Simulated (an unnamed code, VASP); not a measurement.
# SnO: VASP beside the unnamed code, part 2 of 2

Wanted: the spread between two codes on one cell, functional and k mesh. The cell is generated by rule, not measured, and may not be a known phase. The cell is taken from a series of runs on this material, whose earlier steps may have relaxed or scaled it; both programs get it as it stands.

VASP 6.6.1 and the unnamed code.

So far. Step 3 (unnamed code: single point, PBEsol): The run ends at a pressure of 0.62 GPa, with forces up to 0.48 eV/Å. Step 5 (VASP: single point, PBEsol): The run ends at a pressure of 1.84 GPa, with forces up to 0.52 eV/Å.

The structure was built from a prototype and need not be the compound's stable phase.

## (6) the unnamed code: single point, PBEsol

Level of this step: the unnamed code beside VASP: Kohn-Sham DFT, plane waves, PBEsol (unnamed code).

The same cell, functional, mesh and smearing now go to the unnamed code, which takes its cutoff from its data sets.

The cell is taken from a series of runs on this material, whose earlier steps may have relaxed or scaled it; both programs get it as it stands.

File input.yaml:

```yaml
crystal:
  lattice:
    - [-3.0805550157, 0.0, 0.0]
    - [0.0, -3.0805550157, -3.0805550157]
    - [0.0, -3.0805550157, 3.0805550157]
  atoms:
    - { symbol: Sn, position: [0.0, 0.0025256743, -0.0047580506] }
    - { symbol: Sn, position: [0.0, 0.4974743257, 0.5047580506] }
    - { symbol: O, position: [0.5, 0.0344388819, 0.5648784941] }
    - { symbol: O, position: [0.5, 0.4655611181, -0.0648784941] }
kpoints:
  mp_grid: { grid: [12, 8, 8] }
hamiltonian:
  xc: pbesol
scf:
  occupations: { method: methfessel_paxton, width: 0.15 }
output:
  forces: true
  stress: true
  eigenvalues: true
```

Launch:

```console
dft run input.yaml --threads 4 --pin off --max-ram 7168MiB --backend cpu --events-out ev --progress --plain --runs-dir out
```

Numbers of over 12 decimals in the logs are rounded to 6 here.

The log of the run:

```text
[...]
Crystal: 4 atoms, lattice volume = 58.468 Å³
Basis set: ecut = 420 eV, 1139 PW (Γ), exchange–correlation on 48×60×60 points (8 copies of the dense FFT grid, shifted against one another)
Bands: 24, of which v1, the nominal top of the filled ones, is band 20 counted from 1 (19 counted from 0)
Symmetry: 4 space group operations
[...]
k-points: 238 of 768
[...]
--- Band table (eV; the first three rows and the last of 238) ---
  k-point 0: bands = [... 16 lower, 8.8950, 9.8012, 10.0511, 10.0555, 14.8164, 15.1459, 19.6846, 20.0631]
  k-point 1: bands = [... 16 lower, 8.9386, 9.6808, 10.0515, 10.3057, 14.7218, 15.0724, 18.8935, 19.3518]
  k-point 2: bands = [... 16 lower, 9.0513, 9.4787, 10.0354, 10.9556, 14.3090, 15.1456, 17.9637, 18.1333]
  k-point 237: bands = [... 16 lower, 7.3041, 7.9242, 10.0359, 10.5655, 14.7309, 15.1608, 15.6469, 16.0057]
[key lines of the parts left out:]
SCF converged after 7 iterations
Free energy (F): -13018.609304 eV
Fermi energy:    11.800460 eV
P = ⅓ Tr σ = 1.8274 GPa (18.274 kbar)
```

Elapsed: 3.6 s, on 4 threads of Arm Neoverse V2, shared host.

The run ends at a pressure of 1.83 GPa, with forces up to 0.55 eV/Å.

## (7) Side by side

Both answers:

```csv
quantity,unnamed code,VASP,difference
pressure (GPa),1.83,1.84,-0.01
```

Forces (eV/Å; atoms numbered as in POSCAR):

```csv
atom,"unnamed code x, y, z","VASP x, y, z"
Sn1,"0.000, 0.089, -0.547","0.000, 0.080, -0.514"
Sn2,"0.000, -0.089, 0.547","0.000, -0.080, 0.514"
O3,"0.000, 0.276, 0.289","0.000, 0.293, 0.280"
O4,"0.000, -0.276, -0.289","0.000, -0.293, -0.280"
```

The forces differ by 16 meV/Å r.m.s., which is 6.0 % of the r.m.s. force of 0.27 eV/Å (both taken over all components).

## (8) VASP: single point, PBEsol

A single point gives forces, pressure and levels at one fixed geometry, so differences don't come from the geometry; what else differs is listed under the comparison.

File INCAR:

```
SYSTEM = SnO
PREC = Accurate
ENCUT = 600
EDIFF = 1E-06
NELM = 120
ISMEAR = 1
SIGMA = 0.15
LREAL = .FALSE.
ALGO = Normal
GGA = PS
NBANDS = 26
LORBIT = 11
LWAVE = .FALSE.
LCHARG = .FALSE.
ISIF = 2
LASPH = .TRUE.
GGA_COMPAT = .FALSE.
KPAR = 2
```

File POSCAR:

```
SnO
1.0
   -3.0805550157      0.0000000000      0.0000000000
    0.0000000000     -3.0805550157     -3.0805550157
    0.0000000000     -3.0805550157      3.0805550157
Sn O
2 2
Direct
    0.0000000000      0.0035517295      0.9933089913
    0.0000000000      0.4964482705      0.5066910087
    0.5000000000      0.0484296776      0.5912353823
    0.5000000000      0.4515703224      0.9087646177
```

File KPOINTS:

```
Automatic mesh
0
Gamma
12 8 8
0 0 0
```

The projector-augmented-wave data sets are Sn_d and O (PBE family, release 64).

Launch:

```console
mpirun -np 2 vasp_std
```

The log of the run:

```text
[... set-up lines as in an earlier step ...]
 entering main loop
       N       E                     dE             d eps       ncg     rms          rms(c)
DAV:   1     0.432643807393E+03    0.43264E+03   -0.22129E+04 12816   0.270E+03
DAV:   2     0.393492325100E+02   -0.39329E+03   -0.38252E+03 12848   0.593E+02
DAV:   3    -0.216850052158E+02   -0.61034E+02   -0.59622E+02 14482   0.196E+02
DAV:   4    -0.245270379722E+02   -0.28420E+01   -0.28258E+01 14054   0.440E+01
[...]
DAV:  12    -0.212404639840E+02   -0.68377E-05   -0.14160E-04 12856   0.815E-02    0.148E-02
DAV:  13    -0.212404638282E+02    0.15583E-06   -0.10010E-05 14818   0.224E-02    0.536E-03
DAV:  14    -0.212404634058E+02    0.42240E-06   -0.42447E-07  6626   0.522E-03
   1 F= -.21240463E+02 E0= -.21240634E+02  d E =0.512547E-03
```

Parts of OUTCAR (step 8):

```text
  Total       -1.6663129      6.8989681      0.5680390      0.0000000      0.1344905      0.0000000
  in kB      -45.6615060    189.0504935     15.5658131      0.0000000      3.6854055      0.0000000
  external PRESSURE =      52.9849335 kB  Pullay stress =       0.0000000 kB

 POSITION                                       TOTAL-FORCE (eV/Angst)
 -----------------------------------------------------------------------------------
      0.00000     -3.07088      3.04900         0.000000     -0.023197     -0.360096
      0.00000     -3.09023      0.03155         0.000000      0.023197      0.360096
     -1.54028     -1.97052      1.67214         0.000000      1.741312      0.449226
     -1.54028     -4.19059      1.40841         0.000000     -1.741312     -0.449226
 -----------------------------------------------------------------------------------
    total drift:                                0.000000     -0.000000      0.000000

  FREE ENERGIE OF THE ION-ELECTRON SYSTEM (eV)
  ---------------------------------------------------
  free  energy   TOTEN  =       -21.2404634058 eV

  energy  without entropy=      -21.2409759531  energy(sigma->0) =      -21.24063425

[... 2 parts as in an earlier step ...]

[... 1 further part left out ...]
[key lines of the parts left out:]
E-fermi :   8.4839
```

The run ends at a pressure of 5.30 GPa, with forces up to 1.8 eV/Å.

## (9) the unnamed code: single point, PBEsol

The same cell, functional, mesh and smearing now go to the unnamed code, which takes its cutoff from its data sets.

The cell is taken from a series of runs on this material, whose earlier steps may have relaxed or scaled it; both programs get it as it stands.

input.yaml, the sections that differ from step 6:

```yaml
crystal:
  lattice:
    - [-3.0805550157, 0.0, 0.0]
    - [0.0, -3.0805550157, -3.0805550157]
    - [0.0, -3.0805550157, 3.0805550157]
  atoms:
    - { symbol: Sn, position: [0.0, 0.0035517295, -0.0066910087] }
    - { symbol: Sn, position: [0.0, 0.4964482705, 0.5066910087] }
    - { symbol: O, position: [0.5, 0.0484296776, 0.5912353823] }
    - { symbol: O, position: [0.5, 0.4515703224, -0.0912353823] }
# kpoints, hamiltonian, scf, output: as in step 6
```

Launch:

```console
dft run input.yaml --threads 4 --pin off --max-ram 7168MiB --backend cpu --events-out ev --progress --plain --runs-dir out
```

The log of the run:

```text
[...]
Crystal: 4 atoms, lattice volume = 58.468 Å³
Basis set: ecut = 420 eV, 1139 PW (Γ), exchange–correlation on 48×60×60 points (8 copies of the dense FFT grid, shifted against one another)
Bands: 24, of which v1, the nominal top of the filled ones, is band 20 counted from 1 (19 counted from 0)
Symmetry: 4 space group operations
[...]
k-points: 238 of 768
[...]
--- Band table (eV; the first three rows and the last of 238) ---
  k-point 0: bands = [... 16 lower, 8.5475, 9.9829, 10.3104, 10.5722, 14.3238, 14.8789, 19.2698, 20.1540]
  k-point 1: bands = [... 16 lower, 8.5840, 9.9834, 10.1641, 10.8051, 14.3346, 14.7778, 18.7291, 19.5231]
  k-point 2: bands = [... 16 lower, 8.6754, 9.8525, 9.9816, 11.3616, 14.1574, 14.7929, 17.8761, 18.4217]
  k-point 237: bands = [... 16 lower, 7.4273, 8.2689, 9.9300, 10.9690, 14.2133, 14.9173, 15.7824, 16.4577]
[key lines of the parts left out:]
SCF converged after 7 iterations
Free energy (F): -13018.417837 eV
Fermi energy:    11.862178 eV
P = ⅓ Tr σ = 5.2397 GPa (52.397 kbar)
```

Wall time 3.7 s (4 threads of Arm Neoverse V2, shared host).

The run ends at a pressure of 5.24 GPa, with forces up to 1.8 eV/Å.

## (10) Side by side

Compared:

```csv
quantity,unnamed code,VASP,difference
pressure (GPa),5.24,5.30,-0.06
```

Forces (eV/Å; atoms numbered as in POSCAR):

```csv
atom,"unnamed code x, y, z","VASP x, y, z"
Sn1,"0.000, -0.009, -0.403","0.000, -0.023, -0.360"
Sn2,"0.000, 0.009, 0.403","0.000, 0.023, 0.360"
O3,"0.000, 1.723, 0.465","0.000, 1.741, 0.449"
O4,"0.000, -1.723, -0.465","0.000, -1.741, -0.449"
```

The forces differ by 21 meV/Å r.m.s., which is 2.8 % of the r.m.s. force of 0.75 eV/Å (both taken over all components).

## (11) Results

```
r.m.s. force difference (single point, PBEsol) : 5.4 % of the r.m.s. force
r.m.s. force difference (single point, PBEsol) : 6.0 % of the r.m.s. force
r.m.s. force difference (single point, PBEsol) : 2.8 % of the r.m.s. force
```

What this shows: The r.m.s. force difference is 6.0 % of the r.m.s. force (single point, PBEsol), beyond the 3 % picked in this series as the mark of a large difference. No further run was made for the single point, PBEsol pair, so its cause stays open. How closely two codes agree says nothing of how well the functional describes the real material.

[Lines on the potential files, build, host, timing and source positions are cut from VASP's logs without a mark.]

[Logs are printed without paths, hosts, clocks, repeated set-up lines and the standing remarks that a program may print on its own settings, such as how far it seeks lower states.]

[Hosts, paths, dates, database ids (printed as entryN), source tags and the programs' standing remarks are cut or masked in the printed files.]
